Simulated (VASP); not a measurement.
All values below come from PBE GGA, VASP's PBE PAW potentials (set 64) (plane waves; VASP 6.6.1).

VASP ran on this input.

**INCAR**
```
SYSTEM = Ga35ZnN36
PREC = Normal; ENCUT = 400; LREAL = Auto
LASPH = T; ISYM = 0; NELECT = 295.0
EDIFF = 1E-5; NELM = 100; NELMIN = 4
ALGO = Fast; LMAXMIX = 4
ISMEAR = 0; SIGMA = 0.05
GGA = PE
ISPIN = 2; MAGMOM = 72*0.0139; NUPDOWN = 1
IBRION = 2; NSW = 60; ISIF = 2
EDIFFG = -0.03
LWAVE = F; LCHARG = F; LORBIT = 10
```

KPOINTS:
```
Automatic mesh
0
Gamma
1 1 1
0 0 0
```

POSCAR:
```
Ga35ZnN36
1
    4.8683178924    -8.4321738171     0.0000000000
    4.8683178924     8.4321738171     0.0000000000
    0.0000000000     0.0000000000    10.5562839808
Ga N Zn
35 36 1
Direct
  0.2222220000   0.1111110000   0.2500000000
  0.1111110000   0.2222220000   0.0000000000
  0.2222220000   0.1111110000   0.7500000000
  0.1075820000   0.2211740000   0.4992540000
  0.2161800000   0.4414330000   0.2457970000
  0.1111110000   0.5555560000   0.0000000000
  0.2260990000   0.4435850000   0.7485860000
  0.1102450000   0.5540330000   0.5045960000
  0.2222220000   0.7777780000   0.2500000000
  0.1111110000   0.8888890000   0.0000000000
  0.2222220000   0.7777780000   0.7500000000
  0.1111110000   0.8888890000   0.5000000000
  0.5555560000   0.1111110000   0.2500000000
  0.4444440000   0.2222220000   0.0000000000
  0.5555560000   0.1111110000   0.7500000000
  0.4461440000   0.2185300000   0.4976840000
  0.5575120000   0.4476160000   0.2539430000
  0.4444440000   0.5555560000   0.0000000000
  0.5498240000   0.4400290000   0.7534860000
  0.5602940000   0.7819460000   0.2489580000
  0.4444440000   0.8888890000   0.0000000000
  0.5493940000   0.7740510000   0.7528080000
  0.4446970000   0.8860930000   0.4977150000
  0.8888890000   0.1111110000   0.2500000000
  0.7777780000   0.2222220000   0.0000000000
  0.8888890000   0.1111110000   0.7500000000
  0.7777780000   0.2222220000   0.5000000000
  0.8888890000   0.4444440000   0.2500000000
  0.7777780000   0.5555560000   0.0000000000
  0.8888890000   0.4444440000   0.7500000000
  0.7758290000   0.5530480000   0.4974090000
  0.8888890000   0.7777780000   0.2500000000
  0.7777780000   0.8888890000   0.0000000000
  0.8888890000   0.7777780000   0.7500000000
  0.7772860000   0.8904000000   0.5000870000
  0.2222220000   0.1111110000   0.4385000000
  0.1111110000   0.2222220000   0.1885000000
  0.2222220000   0.1111110000   0.9385000000
  0.1111110000   0.2222220000   0.6885000000
  0.2230530000   0.4445900000   0.4340300000
  0.1111110000   0.5555560000   0.1885000000
  0.2222220000   0.4444440000   0.9385000000
  0.1111110000   0.5555560000   0.6885000000
  0.2222220000   0.7777780000   0.4385000000
  0.1111110000   0.8888890000   0.1885000000
  0.2222220000   0.7777780000   0.9385000000
  0.1111110000   0.8888890000   0.6885000000
  0.5555560000   0.1111110000   0.4385000000
  0.4444440000   0.2222220000   0.1885000000
  0.5555560000   0.1111110000   0.9385000000
  0.4444440000   0.2222220000   0.6885000000
  0.5519610000   0.4441200000   0.4357410000
  0.4444440000   0.5555560000   0.1885000000
  0.5555560000   0.4444440000   0.9385000000
  0.4470490000   0.5578830000   0.6904340000
  0.5553230000   0.7724720000   0.4391340000
  0.4444440000   0.8888890000   0.1885000000
  0.5555560000   0.7777780000   0.9385000000
  0.4444440000   0.8888890000   0.6885000000
  0.8888890000   0.1111110000   0.4385000000
  0.7777780000   0.2222220000   0.1885000000
  0.8888890000   0.1111110000   0.9385000000
  0.7777780000   0.2222220000   0.6885000000
  0.8888890000   0.4444440000   0.4385000000
  0.7777780000   0.5555560000   0.1885000000
  0.8888890000   0.4444440000   0.9385000000
  0.7777780000   0.5555560000   0.6885000000
  0.8888890000   0.7777780000   0.4385000000
  0.7777780000   0.8888890000   0.1885000000
  0.8888890000   0.7777780000   0.9385000000
  0.7777780000   0.8888890000   0.6885000000
  0.4397140000   0.5552520000   0.4992920000
```

POTCAR, in this order: Ga N Zn (PBE.64 set). Program: vasp_gam.

Output of the run:

File OSZICAR:
```
...
   6 F= -.43436844E+03 E0= -.43434118E+03  d E =-.857054E-02  mag=     1.0000
       N       E                     dE             d eps       ncg     rms          rms(c)
DAV:   1    -0.434368450595E+03   -0.20527E-04   -0.22842E-01   800   0.121E+00    0.929E-02
RMM:   2    -0.434368785150E+03   -0.33456E-03   -0.39354E-03   740   0.146E-01    0.478E-02
RMM:   3    -0.434368835408E+03   -0.50258E-04   -0.73120E-04   831   0.620E-02    0.458E-02
RMM:   4    -0.434368820344E+03    0.15064E-04   -0.86717E-05   701   0.237E-02    0.245E-02
RMM:   5    -0.434368811181E+03    0.91626E-05   -0.66779E-05   688   0.179E-02
   7 F= -.43436881E+03 E0= -.43434167E+03  d E =-.894415E-02  mag=     1.0000
       N       E                     dE             d eps       ncg     rms          rms(c)
DAV:   1    -0.434370342450E+03   -0.15221E-02   -0.63677E-01   744   0.202E+00    0.134E-01
RMM:   2    -0.434371086231E+03   -0.74378E-03   -0.91267E-03   740   0.219E-01    0.634E-02
RMM:   3    -0.434371180771E+03   -0.94540E-04   -0.15603E-03   811   0.876E-02    0.476E-02
RMM:   4    -0.434371165557E+03    0.15214E-04   -0.23355E-04   810   0.367E-02    0.363E-02
RMM:   5    -0.434371145816E+03    0.19740E-04   -0.10039E-04   732   0.237E-02    0.115E-02
RMM:   6    -0.434371147636E+03   -0.18199E-05   -0.22704E-05   464   0.122E-02
   8 F= -.43437115E+03 E0= -.43434413E+03  d E =-.233645E-02  mag=     1.0000
       N       E                     dE             d eps       ncg     rms          rms(c)
DAV:   1    -0.434371172804E+03   -0.26987E-04   -0.23236E-02   872   0.386E-01    0.267E-02
RMM:   2    -0.434371202969E+03   -0.30165E-04   -0.35203E-04   740   0.431E-02    0.128E-02
RMM:   3    -0.434371207365E+03   -0.43961E-05   -0.60853E-05   601   0.174E-02    0.985E-03
RMM:   4    -0.434371206989E+03    0.37609E-06   -0.92806E-06   442   0.823E-03
   9 F= -.43437121E+03 E0= -.43434421E+03  d E =-.239581E-02  mag=     1.0000
       N       E                     dE             d eps       ncg     rms          rms(c)
DAV:   1    -0.434371839448E+03   -0.63208E-03   -0.36589E-01   744   0.151E+00    0.107E-01
RMM:   2    -0.434372275740E+03   -0.43629E-03   -0.54127E-03   740   0.174E-01    0.642E-02
RMM:   3    -0.434372334876E+03   -0.59135E-04   -0.95259E-04   829   0.673E-02    0.399E-02
RMM:   4    -0.434372321221E+03    0.13654E-04   -0.13448E-04   776   0.270E-02    0.336E-02
RMM:   5    -0.434372310492E+03    0.10730E-04   -0.64360E-05   692   0.190E-02    0.107E-02
RMM:   6    -0.434372310343E+03    0.14878E-06   -0.14384E-05   450   0.108E-02
  10 F= -.43437231E+03 E0= -.43434537E+03  d E =-.110335E-02  mag=     1.0000
       N       E                     dE             d eps       ncg     rms          rms(c)
DAV:   1    -0.434372322132E+03   -0.11641E-04   -0.47958E-03   840   0.173E-01    0.118E-02
RMM:   2    -0.434372326702E+03   -0.45700E-05   -0.65721E-05   611   0.199E-02    0.726E-03
RMM:   3    -0.434372326894E+03   -0.19220E-06   -0.92696E-06   435   0.785E-03    0.410E-03
RMM:   4    -0.434372326644E+03    0.25061E-06   -0.19696E-06   413   0.359E-03
  11 F= -.43437233E+03 E0= -.43434538E+03  d E =-.111965E-02  mag=     1.0000
       N       E                     dE             d eps       ncg     rms          rms(c)
DAV:   1    -0.434372638431E+03   -0.31154E-03   -0.20530E-01   744   0.115E+00    0.779E-02
RMM:   2    -0.434372883013E+03   -0.24458E-03   -0.30347E-03   740   0.129E-01    0.459E-02
RMM:   3    -0.434372915756E+03   -0.32742E-04   -0.50556E-04   809   0.502E-02    0.297E-02
RMM:   4    -0.434372908467E+03    0.72884E-05   -0.78297E-05   710   0.201E-02
  12 F= -.43437291E+03 E0= -.43434596E+03  d E =-.581823E-03  mag=     1.0000
       N       E                     dE             d eps       ncg     rms          rms(c)
DAV:   1    -0.434372904904E+03    0.10852E-04   -0.12576E-03   872   0.967E-02    0.971E-03
RMM:   2    -0.434372907790E+03   -0.28862E-05   -0.36451E-05   561   0.162E-02    0.728E-03
RMM:   3    -0.434372907989E+03   -0.19904E-06   -0.49861E-06   419   0.649E-03    0.310E-03
RMM:   4    -0.434372907895E+03    0.93629E-07   -0.82617E-07   330   0.297E-03
  13 F= -.43437291E+03 E0= -.43434600E+03  d E =-.581251E-03  mag=     1.0000
       N       E                     dE             d eps       ncg     rms          rms(c)
DAV:   1    -0.434372990727E+03   -0.82738E-04   -0.94349E-02   760   0.784E-01    0.556E-02
RMM:   2    -0.434373122086E+03   -0.13136E-03   -0.15502E-03   740   0.893E-02    0.253E-02
RMM:   3    -0.434373138312E+03   -0.16226E-04   -0.25927E-04   818   0.341E-02    0.173E-02
RMM:   4    -0.434373133544E+03    0.47682E-05   -0.33738E-05   518   0.143E-02
  14 F= -.43437313E+03 E0= -.43434624E+03  d E =-.225649E-03  mag=     1.0000
       N       E                     dE             d eps       ncg     rms          rms(c)
DAV:   1    -0.434373143925E+03   -0.56125E-05   -0.29671E-03   808   0.141E-01    0.102E-02
RMM:   2    -0.434373148298E+03   -0.43732E-05   -0.50859E-05   580   0.173E-02    0.626E-03
RMM:   3    -0.434373148658E+03   -0.35985E-06   -0.70897E-06   425   0.733E-03    0.387E-03
RMM:   4    -0.434373148503E+03    0.15504E-06   -0.13029E-06   388   0.338E-03
  15 F= -.43437315E+03 E0= -.43434625E+03  d E =-.240607E-03  mag=     1.0000
       N       E                     dE             d eps       ncg     rms          rms(c)
DAV:   1    -0.434373042866E+03    0.10579E-03   -0.80546E-02   742   0.726E-01    0.493E-02
RMM:   2    -0.434373151506E+03   -0.10864E-03   -0.12919E-03   740   0.815E-02    0.228E-02
RMM:   3    -0.434373166484E+03   -0.14977E-04   -0.22175E-04   804   0.318E-02    0.174E-02
RMM:   4    -0.434373163855E+03    0.26288E-05   -0.26923E-05   486   0.130E-02
  16 F= -.43437316E+03 E0= -.43434625E+03  d E =-.153524E-04  mag=     1.0000
       N       E                     dE             d eps       ncg     rms          rms(c)
DAV:   1    -0.434373204378E+03   -0.37894E-04   -0.21720E-02   776   0.378E-01    0.252E-02
RMM:   2    -0.434373236114E+03   -0.31736E-04   -0.36727E-04   740   0.437E-02    0.110E-02
RMM:   3    -0.434373239544E+03   -0.34303E-05   -0.54236E-05   581   0.168E-02    0.786E-03
RMM:   4    -0.434373238726E+03    0.81845E-06   -0.78558E-06   406   0.762E-03
  17 F= -.43437324E+03 E0= -.43434632E+03  d E =-.902230E-04  mag=     1.0000
       N       E                     dE             d eps       ncg     rms          rms(c)
DAV:   1    -0.434373187321E+03    0.52223E-04   -0.53708E-02   742   0.593E-01    0.408E-02
RMM:   2    -0.434373265023E+03   -0.77702E-04   -0.91099E-04   740   0.680E-02    0.197E-02
RMM:   3    -0.434373275234E+03   -0.10211E-04   -0.15072E-04   732   0.261E-02    0.143E-02
RMM:   4    -0.434373273241E+03    0.19925E-05   -0.17716E-05   448   0.102E-02
  18 F= -.43437327E+03 E0= -.43434637E+03  d E =-.345157E-04  mag=     1.0000
       N       E                     dE             d eps       ncg     rms          rms(c)
DAV:   1    -0.434373291519E+03   -0.16285E-04   -0.69235E-03   776   0.214E-01    0.146E-02
RMM:   2    -0.434373302817E+03   -0.11298E-04   -0.12935E-04   738   0.267E-02    0.647E-03
RMM:   3    -0.434373303858E+03   -0.10414E-05   -0.17371E-05   422   0.104E-02    0.472E-03
RMM:   4    -0.434373303718E+03    0.13973E-06   -0.33435E-06   384   0.509E-03
  19 F= -.43437330E+03 E0= -.43434639E+03  d E =-.649928E-04  mag=     1.0000
       N       E                     dE             d eps       ncg     rms          rms(c)
DAV:   1    -0.434373315305E+03   -0.11447E-04   -0.34126E-02   760   0.473E-01    0.312E-02
RMM:   2    -0.434373362591E+03   -0.47286E-04   -0.55631E-04   740   0.535E-02    0.159E-02
RMM:   3    -0.434373369394E+03   -0.68028E-05   -0.93446E-05   659   0.208E-02    0.117E-02
RMM:   4    -0.434373368170E+03    0.12234E-05   -0.11584E-05   440   0.837E-03
  20 F= -.43437337E+03 E0= -.43434645E+03  d E =-.644520E-04  mag=     1.0000
```

File OUTCAR:
```
------------------------ aborting loop because EDIFF is reached ----------------------------------------
  FORCE on cell =-STRESS in cart. coord.  units (eV):
  Direction    XX          YY          ZZ          XY          YZ          ZX
  --------------------------------------------------------------------------------------
  Total      -26.5315324    -26.0752312    -32.4104892     -0.0390421     -0.0061433     -0.0331745
  in kB      -49.0471048    -48.2035707    -59.9151470     -0.0721745     -0.0113568     -0.0613275
  external PRESSURE =     -52.3886075 kB  Pullay stress =       0.0000000 kB
  volume of cell :      866.68
      direct lattice vectors                 reciprocal lattice vectors
     4.868317892 -8.432173817  0.000000000     0.102704879 -0.059296690  0.000000000
     4.868317892  8.432173817  0.000000000     0.102704879  0.059296690  0.000000000
     0.000000000  0.000000000 10.556283981     0.000000000  0.000000000  0.094730305
  FREE ENERGIE OF THE ION-ELECTRON SYSTEM (eV)
  ---------------------------------------------------
  free  energy   TOTEN  =      -434.3733681704 eV

  energy  without entropy=     -434.3195406570  energy(sigma->0) =     -434.34645441

 total charge

# of ion       s       p       d       tot
------------------------------------------
    1        0.983   1.336   0.350   2.670
    2        0.984   1.339   0.353   2.676
    3        0.984   1.336   0.351   2.671
    4        0.987   1.338   0.348   2.673
    5        0.985   1.340   0.350   2.674
    6        0.984   1.339   0.353   2.676
    7        0.985   1.337   0.351   2.673
    8        0.986   1.338   0.348   2.673
    9        0.983   1.336   0.350   2.669
   10        0.983   1.336   0.352   2.672
   11        0.984   1.337   0.351   2.672
   12        0.984   1.333   0.349   2.665
   13        0.983   1.335   0.350   2.668
   14        0.984   1.339   0.353   2.676
   15        0.984   1.335   0.351   2.670
   16        0.986   1.337   0.348   2.672
   17        0.985   1.339   0.350   2.674
   18        0.982   1.331   0.349   2.662
   19        0.985   1.337   0.351   2.674
   20        0.985   1.339   0.350   2.674
   21        0.984   1.339   0.353   2.675
   22        0.985   1.338   0.352   2.674
   23        0.986   1.338   0.348   2.672
   24        0.983   1.335   0.350   2.668
   25        0.983   1.336   0.352   2.671
   26        0.984   1.336   0.351   2.670
   27        0.983   1.333   0.347   2.662
   28        0.983   1.335   0.350   2.667
   29        0.984   1.339   0.353   2.676
   30        0.984   1.336   0.351   2.670
   31        0.986   1.338   0.348   2.672
   32        0.983   1.336   0.350   2.669
   33        0.984   1.339   0.353   2.675
   34        0.984   1.337   0.352   2.672
   35        0.987   1.338   0.348   2.673
   36        1.233   2.433   0.000   3.666
   37        1.233   2.435   0.000   3.668
   38        1.231   2.441   0.000   3.672
   39        1.232   2.435   0.000   3.668
   40        1.241   2.403   0.000   3.643
   41        1.233   2.435   0.000   3.668
   42        1.233   2.437   0.000   3.670
   43        1.232   2.436   0.000   3.668
   44        1.233   2.433   0.000   3.666
   45        1.232   2.437   0.000   3.669
   46        1.231   2.441   0.000   3.672
   47        1.232   2.436   0.000   3.668
   48        1.237   2.422   0.000   3.659
   49        1.233   2.435   0.000   3.668
   50        1.231   2.440   0.000   3.671
   51        1.232   2.435   0.000   3.668
   52        1.241   2.402   0.000   3.643
   53        1.234   2.427   0.000   3.661
   54        1.233   2.437   0.000   3.670
   55        1.235   2.422   0.000   3.657
   56        1.241   2.403   0.000   3.644
   57        1.233   2.436   0.000   3.668
   58        1.233   2.437   0.000   3.670
   59        1.232   2.436   0.000   3.668
   60        1.237   2.422   0.000   3.659
   61        1.231   2.440   0.000   3.671
   62        1.231   2.440   0.000   3.671
   63        1.231   2.439   0.000   3.670
   64        1.237   2.422   0.000   3.659
   65        1.233   2.435   0.000   3.668
   66        1.231   2.440   0.000   3.671
   67        1.232   2.435   0.000   3.668
   68        1.233   2.433   0.000   3.666
   69        1.233   2.435   0.000   3.668
   70        1.231   2.441   0.000   3.672
   71        1.232   2.436   0.000   3.668
   72        0.513   0.549   9.810  10.873
--------------------------------------------------
tot         79.358 134.894  22.075 236.327

 magnetization (x)

# of ion       s       p       d       tot
------------------------------------------
    1       -0.001  -0.001   0.002  -0.000
    2       -0.000  -0.001   0.001  -0.000
    3       -0.000  -0.001   0.001   0.000
    4       -0.002   0.001   0.008   0.006
    5       -0.002  -0.004   0.005  -0.000
    6       -0.000  -0.001   0.001  -0.000
    7       -0.001   0.002   0.003   0.005
    8       -0.002   0.001   0.008   0.006
    9       -0.000  -0.001   0.002  -0.000
...
```
(Selected blocks of OUTCAR.)

**CONTCAR**
```
Ga35ZnN36
   1.00000000000000
     4.8683178924000003   -8.4321738171000007    0.0000000000000000
     4.8683178924000003    8.4321738171000007    0.0000000000000000
     0.0000000000000000    0.0000000000000000   10.5562839808000000
  Ga              N               Zn
    35    36     1
Direct
     0.2219880714163871    0.1108592471988169    0.2496226884096333
     0.1109595287464449    0.2218647168047126    0.9995846694234197
     0.2220209410586518    0.1108795198700697    0.7503041660885792
     0.1114051827536870    0.2221975637670883    0.5005880189835424
     0.2214068377294474    0.4439661212363429    0.2498715524044841
     0.1108694637196791    0.5555950059361078    0.9995795207103335
     0.2224222899544346    0.4443771009077976    0.7505489753799811
     0.1113094853993936    0.5556179365728754    0.5006331154670275
     0.2219872430885082    0.7776955342597355    0.2496630492179799
     0.1110147285889625    0.8887689024672399    0.9995909992784636
     0.2219751040864094    0.7773578819446438    0.7502826030781259
     0.1109145114571409    0.8887144914839122    0.5002585549050960
     0.5554336526748224    0.1108650869682869    0.2496333713901645
     0.4441559297013932    0.2218406771214663    0.9996396121608304
     0.5555222005518969    0.1108857476825626    0.7503667805707446
     0.4438131658136686    0.2222032767474241    0.5006042891882613
     0.5554735080596773    0.4439386284286213    0.2497936042627677
     0.4442770280841624    0.5554229606608307    0.9994885718731944
     0.5549875924607572    0.4443812258803035    0.7505390974301606
     0.5555277087250985    0.7779887842351222    0.2498081051179228
     0.4441190340615264    0.8888185035220599    0.9996122610312375
     0.5550251284404836    0.7768446924626189    0.7504757119426090
     0.4436903156927069    0.8876825732601432    0.5006826985632354
     0.8886247727969171    0.1109886602903453    0.2496305562595471
     0.7776203755964785    0.2220279347577404    0.9999996604662488
     0.8885318605624852    0.1108775034470860    0.7503481017687678
     0.7774914181126740    0.2219390021744638    0.5003556536798645
     0.8886125434918586    0.4442027921802695    0.2496175746056450
     0.7779150703635610    0.5556490981867281    0.9995980003599053
     0.8884321166673742    0.4438765960787823    0.7503836415773635
     0.7771489040090527    0.5556585799752725    0.5006210031509046
     0.8887354783719374    0.7776435242294844    0.2496983972594526
     0.7780097642329196    0.8888679964635242    0.9996451983918497
     0.8886156582892183    0.7774562475757980    0.7503256629293783
     0.7771551625630531    0.8877586123222263    0.5006658566240454
     0.2219669700779824    0.1109174107631412    0.4382362108478207
     0.1107690095985525    0.2216459261855273    0.1879024780775067
     0.2220634618476767    0.1108842779026499    0.9382122093696950
     0.1107932094104677    0.2218274365488382    0.6884646291221012
     0.2169963921798629    0.4417120739480708    0.4363998012566615
     0.1107559802767456    0.5556558273739645    0.1879519113689641
     0.2215292538101179    0.4440479471770007    0.9388525817482882
     0.1107076159166924    0.5551833204855754    0.6885031515428482
     0.2218975160999353    0.7774683372930025    0.4382871235850180
     0.1108929487874285    0.8887288090172258    0.1881394255368499
     0.2220135176303825    0.7776206458937132    0.9382146182556395
     0.1108842295246016    0.8885788138252909    0.6883596555651306
     0.5552389802953427    0.1106876799274618    0.4382140358574942
     0.4440013393691515    0.2215597900428840    0.1878875415130936
     0.5555846732046263    0.1110218578463893    0.9383028836513546
     0.4442216835923914    0.2218690500390963    0.6884529989956498
     0.5575993706877177    0.4417431674467836    0.4363331872707412
     0.4441290851959970    0.5552956024240906    0.1879651061684448
     0.5556548084988493    0.4440231602235780    0.9388624255384836
     0.4441222659260715    0.5551813501054523    0.6922718266801607
     0.5576857759551395    0.7821979297315410    0.4363639390015149
     0.4440065311318855    0.8888167530923373    0.1878724224390727
     0.5557148619145706    0.7781502663578371    0.9388205173112049
     0.4441823803923922    0.8885418101277035    0.6885033133162370
     0.8885241537214121    0.1107146241257912    0.4382254916856390
     0.7775824375465454    0.2220780769297111    0.1884827366363316
     0.8887175187427963    0.1110585969785528    0.9383373457983265
     0.7775416723030574    0.2218991353372818    0.6883565224315192
     0.8885244142018098    0.4441598378449085    0.4382180775052585
     0.7778900055319845    0.5556253081890433    0.1879188134698668
     0.8886173430347348    0.4441159881607941    0.9383575616797000
     0.7775228078125307    0.5552714992248001    0.6884949805370079
     0.8886398313729376    0.7774696347964563    0.4382915712157663
     0.7779564269211815    0.8888750120437962    0.1879302559463340
     0.8888741927718621    0.7776943929503951    0.9382230124190323
     0.7775762124867737    0.8885672338169888    0.6884855884158746
     0.4440593449049091    0.5552096887218230    0.5021967242885366
```

At this cut-off the stress carries a Pulay error, which pulls relaxed volumes low. The cell is charged, with a uniform compensating background: the total energy has no image-charge correction, and the pressure depends on the reference of the average potential, so it doesn't measure the strain around the defect. The supercell is sampled at Γ alone, which is coarse: total energies, pressure and levels can be off, energies of defects by several tenths of an eV.

The cell is a supercell with a defect, built from GaN (wurtzite): Zn_Ga, charge +2. The total moment was held at 1 μB, so a state of higher spin isn't ruled out. PBE spreads the holes over N p states of the valence band, with fractional occupations, so this isn't evidence for a stable, localised +2 state of the defect.
